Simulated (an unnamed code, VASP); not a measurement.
# GaS (Ga2S2, 1 layer): VASP beside the unnamed code, part 2 of 2

One calculation is typed for both programs; each brings its own data sets. How far apart do they land? The structure shown is the start of the unnamed-code relaxation below; VASP solves that cell, so the two are compared at the walk's first step.

VASP 6.6.1 and the unnamed code.

So far: Set-up; the unnamed code: relaxation, PBE.

## 3. VASP: single point, PBE, start cell

Level of this step: PBE; plane waves and PAW (S, Ga_d) (VASP).

The same cell, functional, mesh and smearing now go to VASP, with its own data sets.

Lines of VASP's logs that name or quote its potential files are left out.

Input file INCAR:

```
SYSTEM = GaS
PREC = Accurate
ENCUT = 400
EDIFF = 1E-06
NELM = 120
ISMEAR = -1
SIGMA = 0.05
LREAL = .FALSE.
ALGO = Normal
GGA = PE
NBANDS = 25
LORBIT = 11
LWAVE = .FALSE.
LCHARG = .FALSE.
ISIF = 2
LDIPOL = .TRUE.
IDIPOL = 3
DIPOL = 0.5 0.5 0.5
LVHAR = .TRUE.
LASPH = .TRUE.
GGA_COMPAT = .FALSE.
EFERMI = MIDGAP
NELMDL = -8
```

Input file POSCAR:

```
GaS
1.0
    3.5880000000      0.0000000000      0.0000000000
   -1.7940000000      3.1072990000      0.0000000000
    0.0000000000      0.0000000000     19.4387520000
S Ga
2 2
Direct
    0.3333333870      0.6666667739      0.3858272383
    0.3333333870      0.6666667739      0.6141727617
    0.0000000000      0.0000000000      0.4372387692
    0.0000000000      0.0000000000      0.5627612308
```

Input file KPOINTS:

```
Automatic mesh
0
Gamma
12 12 1
0 0 0
```

PAW data sets: S and Ga_d (PBE family, release 64).

Launch:

```sh
$ mpirun -np 1 vasp_std
```

Numbers of over 12 decimals in the logs are rounded to 6 here.

What it wrote:

```text
[banner, memory and clock lines left out]
running    1 mpi-ranks, on    1 nodes
 distrk:  each k-point on    1 cores,    1 groups
 distr:  one band on    1 cores,    1 groups

 POSCAR found type information on POSCAR S Ga
 POSCAR found :  2 types and       4 ions
 LDA part: xc-table for (Slater+PW92), standard interpolation
 POSCAR, INCAR and KPOINTS ok, starting setup
 FFT: planning ... GRIDC
 FFT: planning ... GRID_SOFT
 FFT: planning ... GRID
 WAVECAR not read
 entering main loop
       N       E                     dE             d eps       ncg     rms          rms(c)
DAV:   1     0.256706702871E+03    0.25671E+03   -0.15813E+04  1038   0.134E+03
DAV:   2     0.158455837097E+02   -0.24086E+03   -0.23486E+03  1119   0.317E+02
DAV:   3    -0.156164829750E+02   -0.31462E+02   -0.31235E+02  1256   0.117E+02
DAV:   4    -0.170500979066E+02   -0.14336E+01   -0.14310E+01  1353   0.264E+01
DAV:   5    -0.170732727757E+02   -0.23175E-01   -0.23167E-01  1404   0.318E+00
DAV:   6    -0.170740198936E+02   -0.74712E-03   -0.74705E-03  1412   0.563E-01
DAV:   7    -0.170740400949E+02   -0.20201E-04   -0.20201E-04  1388   0.863E-02
DAV:   8    -0.170740406673E+02   -0.57247E-06   -0.57245E-06  1340   0.148E-02    0.942E+00
DAV:   9    -0.165947571102E+02    0.47928E+00   -0.10168E+00  1388   0.173E+01    0.627E+00
DAV:  10    -0.165589307579E+02    0.35826E-01   -0.69747E-01  1226   0.530E+00    0.996E-01
DAV:  11    -0.165498816642E+02    0.90491E-02   -0.12129E-01  1202   0.432E+00    0.110E+00
DAV:  12    -0.165505576490E+02   -0.67598E-03   -0.10354E-02  1252   0.962E-01    0.233E-01
DAV:  13    -0.165499547542E+02    0.60289E-03   -0.17328E-03  1587   0.474E-01    0.318E-01
DAV:  14    -0.165498785186E+02    0.76236E-04   -0.10915E-03  1138   0.200E-01    0.840E-02
DAV:  15    -0.165498799890E+02   -0.14704E-05   -0.68880E-05  1490   0.585E-02    0.243E-02
DAV:  16    -0.165499888150E+02   -0.10883E-03   -0.64127E-05  1131   0.130E-01    0.109E-02
DAV:  17    -0.165500468084E+02   -0.57993E-04   -0.22092E-05  1244   0.758E-02    0.192E-02
DAV:  18    -0.165501446586E+02   -0.97850E-04   -0.20274E-05  1130   0.511E-02    0.451E-03
DAV:  19    -0.165501700945E+02   -0.25436E-04   -0.64238E-06  1010   0.191E-02    0.491E-03
DAV:  20    -0.165501861599E+02   -0.16065E-04   -0.16636E-06   923   0.144E-02    0.118E-03
DAV:  21    -0.165502047168E+02   -0.18557E-04   -0.62745E-07   834   0.566E-03    0.125E-03
DAV:  22    -0.165502219982E+02   -0.17281E-04   -0.74729E-07   826   0.680E-03    0.162E-03
DAV:  23    -0.165502279710E+02   -0.59728E-05   -0.38530E-07   775   0.585E-03    0.935E-04
DAV:  24    -0.165502286367E+02   -0.66564E-06   -0.48141E-08   831   0.136E-03
   1 F= -.16550229E+02 E0= -.16550229E+02  d E =-.445041E-10
```

From OUTCAR (step 3):

```text
ion  position               nearest neighbor table
   1  0.333  0.667  0.386-   3 2.30   3 2.30   3 2.30
   2  0.333  0.667  0.614-   4 2.30   4 2.30   4 2.30
   3  0.000  0.000  0.437-   1 2.30   1 2.30   1 2.30   4 2.44
   4  0.000  0.000  0.563-   2 2.30   2 2.30   2 2.30   3 2.44

  LATTYP: Found a hexagonal cell.
 ALAT       =     3.5880000000
 C/A-ratio  =     5.4177123746

 Subroutine GETGRP returns: Found 12 space group operations
 (whereof 12 operations were pure point group operations)

The static configuration has the point symmetry D_3h.

 Found     19 irreducible k-points:

   k-points           NKPTS =     19   k-points in BZ     NKDIM =     19   number of bands    NBANDS=     25

   dimension x,y,z NGX =    24 NGY =   24 NGZ =  128
   dimension x,y,z NGXF=    48 NGYF=   48 NGZF=  256

   ENCUT  =  400.0 eV  29.40 Ry    5.42 a.u.   5.85  5.85 31.70*2*pi/ulx,y,z

   NELECT =      38.0000    total number of electrons

 k-points in reciprocal lattice and weights: Automatic mesh
   0.00000000  0.00000000  0.00000000       0.007
   0.08333333 -0.00000000  0.00000000       0.042
   0.16666667  0.00000000  0.00000000       0.042
   0.25000000  0.00000000  0.00000000       0.042
   0.33333333  0.00000000  0.00000000       0.042
   0.41666667  0.00000000  0.00000000       0.042
   0.50000000  0.00000000  0.00000000       0.021
   0.08333333  0.08333333  0.00000000       0.042
   0.16666667  0.08333333  0.00000000       0.083
[...]
0.33333333  0.25000000  0.00000000       0.083
   0.33333333  0.33333333  0.00000000       0.014

 dipolmoment           0.000000      0.000000     -0.000000 electrons x Angstroem

 average (electrostatic) potential at core
       1 -93.3560       2 -93.3560       3 -72.0141       4 -72.0141

 E-fermi :  -1.0372

 k-point     1 :       0.0000    0.0000    0.0000
  band No.  band energies     occupation
    ...
     15      -3.5146      2.00000
     16      -3.5146      2.00000
     17      -3.3998      2.00000
     18      -3.3998      2.00000
     19      -2.3145      2.00000
     20       0.1592      0.00000
     21       1.1014      0.00000
     22       2.8305      0.00000
     23       2.8305      0.00000
     24       3.3008      0.00000
    ...

 k-point     2 :       0.0833   -0.0000    0.0000
  band No.  band energies     occupation
    ...
     15      -4.0351      2.00000
     16      -3.8884      2.00000
     17      -3.6326      2.00000
     18      -3.5039      2.00000
     19      -2.2316      2.00000
     20       0.5935      0.00000
     21       1.4773      0.00000
     22       2.5308      0.00000
     23       2.9981      0.00000
     24       3.3925      0.00000
    ...

 k-point     3 :       0.1667    0.0000    0.0000
  band No.  band energies     occupation
    ...
     15      -5.0219      2.00000
     16      -4.6504      2.00000
     17      -3.9264      2.00000
     18      -3.7662      2.00000
     19      -2.1914      2.00000
     20       1.1920      0.00000
     21       1.3955      0.00000
     22       2.8130      0.00000
     23       3.3545      0.00000
     24       3.3751      0.00000
    ...

  Total        2.4310072      2.4310070      2.3925664      0.0000000      0.0000000      0.0000000
  in kB       17.9718577     17.9718560     17.6876741      0.0000000      0.0000000      0.0000000
  external PRESSURE =      17.8771293 kB  Pullay stress =       0.0000000 kB

  energy-cutoff  :      400.00
  volume of cell :      216.72
      direct lattice vectors                 reciprocal lattice vectors
     3.588000000  0.000000000  0.000000000     0.278706800  0.160911454  0.000000000
    -1.794000000  3.107299000  0.000000000     0.000000000  0.321822908  0.000000000
     0.000000000  0.000000000 19.438752000     0.000000000  0.000000000  0.051443632

 POSITION                                       TOTAL-FORCE (eV/Angst)
 -----------------------------------------------------------------------------------
      0.00000      2.07153      7.50000         0.000000      0.000000     -0.928423
      0.00000      2.07153     11.93875        -0.000000      0.000000      0.928423
      0.00000      0.00000      8.49938         0.000000     -0.000000      0.660149
      0.00000      0.00000     10.93938        -0.000000     -0.000000     -0.660149
 -----------------------------------------------------------------------------------
    total drift:                                0.000001     -0.000294      0.000000

  FREE ENERGIE OF THE ION-ELECTRON SYSTEM (eV)
  ---------------------------------------------------
  free  energy   TOTEN  =       -16.5502286367 eV

  energy  without entropy=      -16.5502286366  energy(sigma->0) =      -16.55022864

 vacuum level on the upper side and lower side of the slab         3.751         3.751

 total charge
# of ion       s       p       d       tot
------------------------------------------
    1        1.341   2.409   0.000   3.750
    2        1.341   2.409   0.000   3.750
    3        0.877   0.807  10.027  11.711
    4        0.877   0.807  10.027  11.711
--------------------------------------------------
tot          4.436   6.433  20.053  30.922

[... 3 further parts left out ...]
```

## 4. Comparison

Known differences besides the potentials themselves: the cutoff is 420 eV in the unnamed code and 400 eV in VASP. Total energies have different zeros and are not compared.

Forces (eV/Å; atoms numbered as in POSCAR):

| atom | unnamed code x, y, z | VASP x, y, z |
| --- | --- | --- |
| S1 | 0.000, 0.000, -0.917 | 0.000, 0.000, -0.928 |
| S2 | 0.000, 0.000, 0.917 | 0.000, 0.000, 0.928 |
| Ga3 | 0.000, 0.000, 0.651 | 0.000, 0.000, 0.660 |
| Ga4 | 0.000, 0.000, -0.651 | 0.000, 0.000, -0.660 |

The forces differ by 5.9 meV/Å r.m.s., which is 1.3 % of the r.m.s. force of 0.465 eV/Å (both taken over all components). Where the cell holds vacuum, a pressure given here is an average over it and none of the material.

## 5. Results

- r.m.s. force difference (single point, PBE, start cell): 1.3 % of the r.m.s. force

The r.m.s. force difference is 1.3 % of the r.m.s. force (single point, PBE, start cell), within the 3 % picked in this series as the mark of a large difference. How closely two codes agree says nothing of how well the functional describes the real material.

[Lines on the potential files, build, host, timing and source positions are cut from VASP's logs without a mark.]

[Logs are printed without paths, hosts, clocks, repeated set-up lines and the standing remarks that a program may print on its own settings, such as how far it seeks lower states.]

[Hosts, paths, dates, database ids (printed as entryN), source tags and the programs' standing remarks are cut or masked in the printed files.]

[VASP runs that did not converge can be left out without a line of their own.]
